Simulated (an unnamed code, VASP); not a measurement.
## Cross-check of Ta2SNO (Ta2NOS MXene monolayer) between VASP and the unnamed code

Aim: how closely do two programs agree when they are given the same cell, functional and k mesh? Of the first pair: The structure shown is the start of the unnamed-code relaxation below; VASP solves that cell, so the two are compared at the walk's first step.

Method: plane waves, with VASP 6.6.1 beside it; LDA, in the unnamed code.

### 1. The structure

The cell holds 5 atoms: 1 S, 2 Ta, 1 N and 1 O. Cell: a = 3.155 Å, b = 3.155 Å, c = 34.866 Å, α = 90.0°, β = 90.0°, γ = 120.0°. Vacuum lies along c. The height across the vacuum is the one that the program set for its solve, not the one typed.

### 2. The unnamed code: relaxation, LDA

The unnamed code runs on its default PAW (the set named soft_2) files.

The two programs are compared at the cell with which this relaxation starts, whose forces are those of its first step.

Contents of input.yaml:

```yaml
crystal:
  lattice:
    - [3.15458, 0.0, 0.0]
    - [-1.57729, 2.7319464183, 0.0]
    - [0.0, 0.0, 23.5329259387]
  atoms:
    - { symbol: S, position: [0.3333333333, 0.6666666667, 0.3824428812] }
    - { symbol: Ta, position: [0.6666666667, 0.3333333333, 0.4600944378] }
    - { symbol: "N", position: [0.0, 0.0, 0.5129868501] }
    - { symbol: Ta, position: [0.3333333333, 0.6666666667, 0.5658792625] }
    - { symbol: O, position: [0.6666666667, 0.3333333333, 0.6175571188] }
  periodic: [true, true, false]
kpoints:
  mp_grid: { grid: [12, 12, 1] }
hamiltonian:
  xc: lda
scf:
  occupations: { method: fermi_dirac, width: 0.05 }
  convergence: { dr2_threshold: 1.0e-09 }
relax:
  f_tol: 0.004
  max_steps: 90
  cell: {}
output:
  write_potential: true
  write_density: true
  volumetric_format: npy
```

Command:

```sh
> dft run input.yaml --threads 2 --pin off --max-ram 3072MiB --backend cpu --events-out ev --progress --plain --runs-dir out
```

Numbers of over 12 decimals in the logs are rounded to 6 here.

The program printed:

```text
Warning: crystal.periodic: the lattice vector that does not repeat stood 0.000° off the slab's normal, 23.533 Å along it as the deck builds it. The run solves the slab on a vector along the normal, 34.866 Å long, with every atom where it was (on the deck's vector they left 18.00 Å outside them, and the widest stretch free of ions among them is 1.83 Å). A fractional position that the run reports is one of the run's ce [...]
Warning: relax.cell: scf.convergence.dr2_threshold = 1e-9 eV is looser than the 2.07235169753e-10 eV advised for a relaxation that steers and ends on the stress (1e-10 eV for each atom of the cell: 5, times the square of relax.cell.stress_2d_tol = 0.05 N/m over 15.5 Å (the atoms' height at the walk's start and 5 Å past either face), 3.219e-2 GPa, over a crystal's default 0.05). What an SCF threshold leaves in a stress goes as its square root, and in the free energy as the threshold itself, and one threshold admits the most on a small cell: [figures from the program's tests cut] Set scf.convergence.dr2_threshold to 2.07235169753e-10 eV or tighter. [rest of the remark cut]
crystal.periodic: the lattice vector that does not repeat stood 0.000° off the slab's normal, 23.533 Å along it as the deck builds it. The run solves the slab on a vector along the normal, 34.866 Å long, with every atom where it was (on the deck's vector they left 18.00 Å outside them, and the widest stretch free of ions among them is 1.83 Å). A fractional position that the run reports is one of the run's cell, which [...]
Engine: dft, aarch64-unknown-linux-gnu
Pseudopotentials: kind: paw
Pseudopotential: S, paw, valence charge 6, recommended cutoff 420 eV (normal), S.paw
Pseudopotential: Ta, paw, valence charge 13, recommended cutoff 420 eV (normal), Ta.paw
Pseudopotential: N, paw, valence charge 5, recommended cutoff 420 eV (normal), N.paw
Pseudopotential: O, paw, valence charge 6, recommended cutoff 420 eV (normal), O.paw
Functional definition: SPW92
  exchange = slater_x
  correlation = pw_c
Crystal: 5 atoms, lattice volume = 300.479 Å³
Basis set: ecut = 420 eV, 5793 PW (Γ)
[...]
SCF iter   1: F=—  HF=-21169.033911 eV  |F-HF|=—  |Δ(HF+E_count)|=         —  Δρ=4.29e-5  dr2=2.23e-5  ethr=5.16e-8  ⟨swp⟩=4.1  Hψ=4433  notcnv=0
preconditioner: auto → LDOS  [insulator: Δε(μ)=0.130 eV  Ē_g=9.795 eV  σ=0.050 eV  W_gap=0.55  n_scr=20 (ndim 8)  ℏωp=11.1 eV  f_vac=0.763  D(μ)=1.14/eV (n_scr^D=8)  ε∞_Penn≈2.3  β→1.0]
SCF iter   2: F=—  HF=-21169.033906 eV  |F-HF|=—  |Δ(HF+E_count)|=   4.42e-6  Δρ=3.89e-5  dr2=2.02e-5  ethr=5.16e-8  ⟨swp⟩=3.7  Hψ=1138  notcnv=0
SCF iter   3: F=—  HF=-21169.033907 eV  |F-HF|=—  |Δ(HF+E_count)|=   7.42e-7  Δρ=3.88e-6  dr2=5.74e-8  ethr=4.70e-8  ⟨swp⟩=2.9  Hψ=790  notcnv=0
SCF iter   4: F=—  HF=-21169.033827 eV  |F-HF|=—  |Δ(HF+E_count)|=   8.04e-5  Δρ=2.77e-6  dr2=2.70e-8  ethr=1.34e-10  ⟨swp⟩=4.7  Hψ=1588  notcnv=0
SCF iter   5: F=—  HF=-21169.033827 eV  |F-HF|=—  |Δ(HF+E_count)|=   5.49e-9  Δρ=9.42e-7  dr2=1.73e-9  ethr=6.29e-11  ⟨swp⟩=3.5  Hψ=1085  notcnv=0
SCF iter   6: F=-21169.033827 eV  HF=-21169.033827 eV  |F-HF|=6.62e-10  |Δ(HF+E_count)|=   2.01e-9  Δρ=4.24e-7  dr2=8.44e-10  ethr=2.33e-12  ⟨swp⟩=14.8  Hψ=4958  notcnv=0
SCF 7 converged in 6 iterations: F = -21169.033827 eV  dr2 = 8.44e-10
relax step   7: F+E_penalty+E_count = -21169.03382652 eV  Δ(F+E_penalty+E_count) = -6.801e-5 eV  max|allowed force component| = 1.564e-3 eV/Å  Δτ_max = 0.0008 Å  P = +0.009 N/m  Ω = 300.618 Å³  energy of the carried Pulay correction = -9.237e-5 eV  fix = [c, alpha, beta]  reactions: c +0.000 N/m  (6 SCF iters, accepted)
Initial wavefunctions: pseudopotential atomic-orbital guess (no wavefunctions were taken with the density)
iter 1 solved again at ethr=2.49e-7 eV; its pass at ethr=3.10e-3 eV (dr2=1.07e-4 eV) is discarded
SCF iter   1: F=—  HF=-21169.033967 eV  |F-HF|=—  |Δ(HF+E_count)|=         —  Δρ=1.55e-6  dr2=4.57e-9  ethr=2.49e-7  ⟨swp⟩=7.3  Hψ=7089  notcnv=0
eigensolver tolerance schedule: the retry pair's looser diagonalisation over-reported the residual by 23475.89 of it (diagonalisation noise at an unbounded share of the residual, at the tolerance the schedule requests for it); recorded, not acted on — ethr = c·dr2/N_el stays at c = 1.0e-1
SCF iter   2: F=—  HF=-21169.033894 eV  |F-HF|=—  |Δ(HF+E_count)|=   7.26e-5  Δρ=1.34e-6  dr2=1.09e-8  ethr=1.06e-11  ⟨swp⟩=7.9  Hψ=2719  notcnv=0
SCF iter   3: F=-21169.033894 eV  HF=-21169.033894 eV  |F-HF|=4.22e-10  |Δ(HF+E_count)|=   2.34e-9  Δρ=5.00e-7  dr2=5.29e-10  ethr=2.33e-12  ⟨swp⟩=19.4  Hψ=6019  notcnv=0
SCF 8 converged in 3 iterations: F = -21169.033894 eV  dr2 = 5.29e-10
relax step   8: F+E_penalty+E_count = -21169.03389427 eV  Δ(F+E_penalty+E_count) = -6.775e-5 eV  max|allowed force component| = 1.561e-3 eV/Å  Δτ_max = 0.0000 Å  P = +0.001 N/m  Ω = 300.618 Å³  fix = [c, alpha, beta]  reactions: c +0.000 N/m  stress off target by 1.15e-3 N/m on what of the cell is left free  SCF on the basis re-selected at this cell (its energy is not comparable with the rows above)  (3 SCF iters)
basis re-selected at this cell: Δ(F+E_penalty+E_count) = -6.775e-5 eV, ΔP = -0.008 N/m vs the last step (what re-selecting the basis moved, of the pressure what is left beyond the Pulay correction that the steps carried, after the strain that the cell walked since its last selection, with what the two solves' SCF thresholds leave and, on support functions, any second-order correction that the steps lacked; it is no m [...]
WARN: The output density's exchange-correlation potential varies sharply where the density is thin. Do not read a vacuum level from v_tot or v_xc, or from such a field of the output density. On a cell that repeats whose density bears no net charge and no dipole along the vacuum's axis use v_es (v_loc + v_h of the components); under efield.dipole_correction with no amplitude use v_es + v_field, which holds any externa [...]
SCF converged after 3 iterations
Free energy (F): -21169.033894 eV
Harris-Foulkes:  -21169.033894 eV  (|F-HF|=4.22e-10)
Internal energy: -21169.024336 eV  (E = F + TS)
E sigma→0 (E₀):  -21169.029115 eV
Entropy (-TS):   -0.009559 eV (-1.912 meV/atom)
Fermi energy:    -5.269765 eV
--- Per-component energies (eV) ---
  E_band       = -1138.283611
  E_kinetic    = 1152.981490
  E_local      = -133675.479514  (includes V_loc(G=0)·N_el)
  E_nonlocal   = 167.478427
  E_hartree    = 66092.939740
  E_xc         = -665.073062
  E_vxc        = -669.156800  (∫ρ·V_xc dr)
  E_paw        = -17132.923442  (= ΣΔE_a)
  E_vpaw       = -299.988193  (= ΣTr[D̂ρ^β])
  E_aug_tail   = 0.002931  (compensation charges beyond the density's cutoff)
  E_ewald      = 62890.201126
  E_core_change = 0.847969  (= ΣΔE_core)
  E_smearing   = -0.009559  (= −TS)
  E_closure    = 0.000000  (closes the sum)
  Σ components = -21169.033894   (vs F -21169.033894, Δ=0.00e0)
--- Forces (eV/Å), atoms counted from 1 ---
  atom   1  S     -0.00000000    -0.00000000    -0.00074178
  atom   2  Ta     0.00000000     0.00000000    -0.00070887
  atom   3  N      0.00000000     0.00000000    -0.00013858
  atom   4  Ta     0.00000000     0.00000000     0.00156112
  atom   5  O      0.00000000     0.00000000     0.00003067
  max |Σ_I F_I| component: 2.55e-6 eV/Å
--- 2D stress c σ (N/m, compression-positive) ---
        0.001149       0.000000       0.000000
        0.000000       0.001149       0.000000
        0.000000       0.000000       0.000000
  P = ½ c Tr σ = 0.0011 N/m
--- Band table (eV; the first three rows and the last of 19) ---
  k-point 0: bands = ["-74.8519", "-73.9999", "-41.5907", "-41.2235", "-41.2235", "-40.5711", "-40.3926", "-40.3926", "-25.3126", "-22.3503", "-19.4662", "-14.1289", "-13.0438", "-13.0438", "-10.7917", "-10.1837", "-10.1837", "-8.8328", "-6.9417", "-6.9417", "-6.4854", "-6.4854", "-5.9637", "-4.2621", "-3.8623", "-3.8623", "-2.1057"]
  k-point 1: bands = ["-74.8497", "-73.9979", "-41.5794", "-41.2725", "-41.2334", "-40.5657", "-40.4287", "-40.4006", "-25.2358", "-22.3410", "-19.4249", "-14.0263", "-13.0425", "-12.9654", "-10.6974", "-10.5127", "-10.2420", "-8.8239", "-7.5092", "-7.2664", "-6.4989", "-6.0369", "-5.6754", "-4.2305", "-3.7734", "-3.6597", "-2.3403"]
  k-point 2: bands = ["-74.8435", "-73.9923", "-41.5504", "-41.3998", "-41.2601", "-40.5608", "-40.5185", "-40.4225", "-25.0463", "-22.3102", "-19.2790", "-13.7576", "-13.0166", "-12.7668", "-11.3136", "-10.3985", "-10.1533", "-9.4323", "-7.9896", "-7.5083", "-6.9755", "-5.5001", "-5.1814", "-4.1086", "-3.3859", "-3.2319", "-2.3827"]
  k-point 18: bands = ["-74.8138", "-73.9656", "-41.7107", "-41.6680", "-41.3976", "-40.7732", "-40.7112", "-40.5177", "-24.5328", "-21.8995", "-17.9048", "-13.3747", "-13.2451", "-12.2014", "-11.7612", "-10.9199", "-10.4601", "-10.3170", "-9.7586", "-9.1517", "-5.7623", "-5.0455", "-4.7408", "-3.0362", "-2.6766", "-2.2403", "-0.9884"]
  the weakly bound empty levels are not read free of the cell's end (no_gap_told)
--- Relaxed structure (7 steps of the walk, 7 accepted, 1 SCFs on fresh bases) ---
  F+E_penalty+E_count = -21169.03389427 eV   max|allowed force component| = 1.561e-3 eV/Å   (the final SCF, on the basis selected at the relaxed cell)
  cell:  # Å, volume = 300.6183 Å³
    - [3.155312, 0.0, 0]
    - [-1.577656, 2.732580, 0]
    - [0, 0, 34.865852]
  atoms:
    - { symbol: S, position: [0.333333, 0.666667, 0.266233] }
    - { symbol: Ta, position: [0.666667, 0.333333, 0.312474] }
    - { symbol: N, position: [0, 0, 0.347433] }
    - { symbol: Ta, position: [0.333333, 0.666667, 0.379071] }
    - { symbol: O, position: [0.666667, 0.333333, 0.408477] }
```

Elapsed: 2.2 min, on 2 threads of Arm Neoverse N1, shared host.

In the SCF lines HF is the Harris–Foulkes energy and dr2 the Hartree energy of the density residual, in eV; the loop may stop once dr2 is under the threshold and the program's other checks hold. Hψ counts applications of the Hamiltonian.

### 3. VASP: single point, LDA, start cell, pair 1

The same cell, functional (in two slightly different forms), mesh and smearing now go to VASP, with its own data sets.

Lines of VASP's logs that name or quote its potential files are left out.

Contents of INCAR:

```
SYSTEM = Ta2SNO
PREC = Accurate
ENCUT = 520
EDIFF = 1E-06
NELM = 120
ISMEAR = -1
SIGMA = 0.05
LREAL = .FALSE.
ALGO = Normal
GGA = PW92
NBANDS = 25
LASPH = .TRUE.
LORBIT = 11
LWAVE = .FALSE.
LCHARG = .FALSE.
ISIF = 2
LDIPOL = .TRUE.
IDIPOL = 3
DIPOL = 0.5 0.5 0.343
LVHAR = .TRUE.
GGA_COMPAT = .FALSE.
NELMDL = -8
KPAR = 2
```

Contents of POSCAR:

```
Ta2SNO
1.0
    3.1545800000      0.0000000000      0.0000000000
   -1.5772900000      2.7319460000      0.0000000000
    0.0000000000      0.0000000000     34.8658520000
S Ta N O
1 2 1 1
Direct
    0.3333334553      0.6666669107      0.2581322263
    0.6666667886      0.3333335774      0.3105436230
    0.3333334553      0.6666669107      0.3819437712
    0.0000001220      0.0000002440      0.3462437115
    0.6666667886      0.3333335774      0.4168240604
```

Contents of KPOINTS:

```
Automatic mesh
0
Gamma
12 12 1
0 0 0
```

PAW data sets: S, Ta_pv, N and O (LDA family, release 64).

Command:

```sh
> mpirun -np 2 vasp_std
```

The program printed:

```text
[banner, memory and clock lines left out]
running    2 mpi-ranks, on    1 nodes
 distrk:  each k-point on    1 cores,    2 groups
 distr:  one band on    1 cores,    1 groups

 POSCAR found type information on POSCAR S TaN O
 POSCAR found :  4 types and       5 ions
|                                                                             |
|               ----> ADVICE to this user running VASP <----                  |
|                                                                             |
|     You enforced a specific xc type in the INCAR file but a different       |
|     [... a line on the potential file left out ...]
|     I HOPE YOU KNOW WHAT YOU ARE DOING!                                     |
|                                                                             |

 LDA part: xc-table for (Slater(with rela. corr.)+PW92), standard interpolation
 POSCAR, INCAR and KPOINTS ok, starting setup
 FFT: planning ... GRIDC
 FFT: planning ... GRID_SOFT
 FFT: planning ... GRID
 WAVECAR not read
 entering main loop
       N       E                     dE             d eps       ncg     rms          rms(c)
DAV:   1     0.311752738980E+03    0.31175E+03   -0.18809E+04  1198   0.121E+03
DAV:   2    -0.195583039229E+02   -0.33131E+03   -0.32619E+03  1258   0.285E+02
DAV:   3    -0.572014674373E+02   -0.37643E+02   -0.37181E+02  1242   0.950E+01
DAV:   4    -0.582624202386E+02   -0.10610E+01   -0.10564E+01  1299   0.167E+01
DAV:   5    -0.582894584180E+02   -0.27038E-01   -0.27002E-01  1252   0.246E+00
DAV:   6    -0.582906662641E+02   -0.12078E-02   -0.12071E-02  1332   0.487E-01
DAV:   7    -0.582907057731E+02   -0.39509E-04   -0.39498E-04  1260   0.867E-02
DAV:   8    -0.582907075440E+02   -0.17709E-05   -0.17707E-05  1244   0.179E-02    0.299E+01
DAV:   9    -0.526585164083E+02    0.56322E+01   -0.43116E+01  1192   0.388E+01    0.140E+01
DAV:  10    -0.533219732624E+02   -0.66346E+00   -0.24957E+01  1260   0.200E+01    0.753E+00
DAV:  11    -0.544601668710E+02   -0.11382E+01   -0.48346E+01  1295   0.277E+01    0.730E+00
DAV:  12    -0.521279417792E+02    0.23322E+01   -0.36656E+01  1370   0.188E+01    0.195E+00
DAV:  13    -0.520089590014E+02    0.11898E+00   -0.16527E+00  1271   0.717E+00    0.110E+00
DAV:  14    -0.520053328962E+02    0.36261E-02   -0.94215E-02  1276   0.189E+00    0.690E-01
[...]
DAV:  23    -0.519879879515E+02   -0.67709E-04   -0.12232E-05   874   0.130E-02    0.409E-03
DAV:  24    -0.519880361016E+02   -0.48150E-04   -0.57358E-06   964   0.812E-03    0.250E-03
DAV:  25    -0.519880525404E+02   -0.16439E-04   -0.77332E-07   795   0.352E-03    0.125E-03
DAV:  26    -0.519880619898E+02   -0.94494E-05   -0.50586E-07   654   0.316E-03    0.106E-03
DAV:  27    -0.519880718972E+02   -0.99074E-05   -0.49835E-07   769   0.272E-03    0.604E-04
DAV:  28    -0.519880739803E+02   -0.20831E-05   -0.63044E-08   567   0.101E-03    0.438E-04
DAV:  29    -0.519880764670E+02   -0.24868E-05   -0.71988E-08   583   0.108E-03    0.213E-04
DAV:  30    -0.519880774175E+02   -0.95049E-06   -0.23069E-08   508   0.545E-04
   1 F= -.51988077E+02 E0= -.51981802E+02  d E =-.125505E-01
```

OUTCAR, selected parts (step 3):

```text
ion  position               nearest neighbor table
   1  0.333  0.667  0.258-   2 2.58   2 2.58   2 2.58
   2  0.667  0.333  0.311-   4 2.21   4 2.21   4 2.21   1 2.58   1 2.58   1 2.58   3 3.08   3 3.08
                             3 3.08
   3  0.333  0.667  0.382-   5 2.19   5 2.19   5 2.19   4 2.21   4 2.21   4 2.21   2 3.08   2 3.08
                             2 3.08
   4  0.000  0.000  0.346-   3 2.21   3 2.21   3 2.21   2 2.21   2 2.21   2 2.21
   5  0.667  0.333  0.417-   3 2.19   3 2.19   3 2.19

  LATTYP: Found a hexagonal cell.
 ALAT       =     3.1545800000
 C/A-ratio  =    11.0524545264

 Subroutine GETGRP returns: Found  6 space group operations
 (whereof  6 operations were pure point group operations)

The static configuration has the point symmetry C_3v.

 Found     19 irreducible k-points:

   k-points           NKPTS =     19   k-points in BZ     NKDIM =     19   number of bands    NBANDS=     25

   dimension x,y,z NGX =    24 NGY =   24 NGZ =  270
   dimension x,y,z NGXF=    48 NGYF=   48 NGZF=  540

   ENCUT  =  520.0 eV  38.22 Ry    6.18 a.u.   5.87  5.87 64.83*2*pi/ulx,y,z

   NELECT =      39.0000    total number of electrons

 k-points in reciprocal lattice and weights: Automatic mesh
   0.00000000  0.00000000  0.00000000       0.007
   0.08333333  0.00000000  0.00000000       0.042
   0.16666667  0.00000000  0.00000000       0.042
   0.25000000  0.00000000  0.00000000       0.042
   0.33333333  0.00000000  0.00000000       0.042
   0.41666667  0.00000000  0.00000000       0.042
   0.50000000  0.00000000  0.00000000       0.021
   0.08333333  0.08333333  0.00000000       0.042
   0.16666667  0.08333333  0.00000000       0.083
[...]
0.33333333  0.25000000  0.00000000       0.083
   0.33333333  0.33333333  0.00000000       0.014

 dipolmoment           0.000000      0.000000      0.044163 electrons x Angstroem

 average (electrostatic) potential at core
       1 -95.1211       2 -47.3441       3 -48.0922       4 -73.6262       5 -80.2160

 E-fermi :  -3.0421

 k-point     1 :       0.0000    0.0000    0.0000
  band No.  band energies     occupation
    ...
     17      -4.2105      2.00000
     18      -4.2105      2.00000
     19      -4.0228      2.00000
     20      -3.5784      1.99996
     21      -3.5784      1.99996
     22      -2.3224      0.00000
     23      -1.8611      0.00000
     24      -1.8611      0.00000
     25      -0.5525      0.00000

 k-point     2 :       0.0833    0.0000    0.0000
  band No.  band energies     occupation
    ...
     17      -4.7903      2.00000
     18      -4.3573      2.00000
     19      -4.1023      2.00000
     20      -3.3811      1.99773
     21      -3.3473      1.99554
     22      -2.2422      0.00000
     23      -1.7501      0.00000
     24      -1.7442      0.00000
     25      -0.8426      0.00000

 k-point     3 :       0.1667    0.0000    0.0000
  band No.  band energies     occupation
    ...
     17      -5.4675      2.00000
     18      -4.6716      2.00000
     19      -4.4695      2.00000
     20      -3.0790      1.35280
     21      -3.0275      0.85489
     22      -2.2693      0.00000
     23      -1.3753      0.00000
     24      -1.3297      0.00000
     25      -0.7800      0.00000

  Total       -5.8513731     -5.8513713    -14.1014210      0.0000000      0.0000000     -0.0000000
  in kB      -31.1999886    -31.1999791    -75.1899026      0.0000000      0.0000000     -0.0000000
  external PRESSURE =     -45.8632901 kB  Pullay stress =       0.0000000 kB

  energy-cutoff  :      520.00
  volume of cell :      300.48
      direct lattice vectors                 reciprocal lattice vectors
     3.154580000  0.000000000  0.000000000     0.316999410  0.183019723  0.000000000
    -1.577290000  2.731946000  0.000000000     0.000000000  0.366039446  0.000000000
     0.000000000  0.000000000 34.865852000     0.000000000  0.000000000  0.028681358

 POSITION                                       TOTAL-FORCE (eV/Angst)
 -----------------------------------------------------------------------------------
     -0.00000      1.82130      9.00000        -0.000000      0.000000      2.824934
      1.57729      0.91065     10.82737        -0.000000      0.000000     -1.042462
     -0.00000      1.82130     13.31679        -0.000000      0.000000      0.503465
      0.00000      0.00000     12.07208         0.000000     -0.000000      0.679274
      1.57729      0.91065     14.53293         0.000000     -0.000000     -2.965212
 -----------------------------------------------------------------------------------
    total drift:                                0.000001     -0.001807     -0.000121

  FREE ENERGIE OF THE ION-ELECTRON SYSTEM (eV)
  ---------------------------------------------------
  free  energy   TOTEN  =       -51.9880774175 eV

  energy  without entropy=      -51.9755269358  energy(sigma->0) =      -51.98180218

 vacuum level on the upper side and lower side of the slab         3.240         2.313

 total charge
# of ion       s       p       d       tot
------------------------------------------
    1        1.367   2.295   0.000   3.662
    2        0.277   6.199   2.388   8.864
    3        0.271   6.207   2.266   8.743
    4        1.221   2.475   0.000   3.696
    5        1.561   3.353   0.000   4.914
--------------------------------------------------
tot          4.696  20.528   4.654  29.878

[... 3 further parts left out ...]
```

[end of part 1 of 2]

[Lines on the potential files, build, host, timing and source positions are cut from VASP's logs without a mark.]

[Logs are printed without paths, hosts, clocks, repeated set-up lines and the standing remarks that a program may print on its own settings, such as how far it seeks lower states.]

[Hosts, paths, dates, database ids (printed as entryN), source tags and the programs' standing remarks are cut or masked in the printed files.]

[VASP runs that did not converge can be left out without a line of their own.]
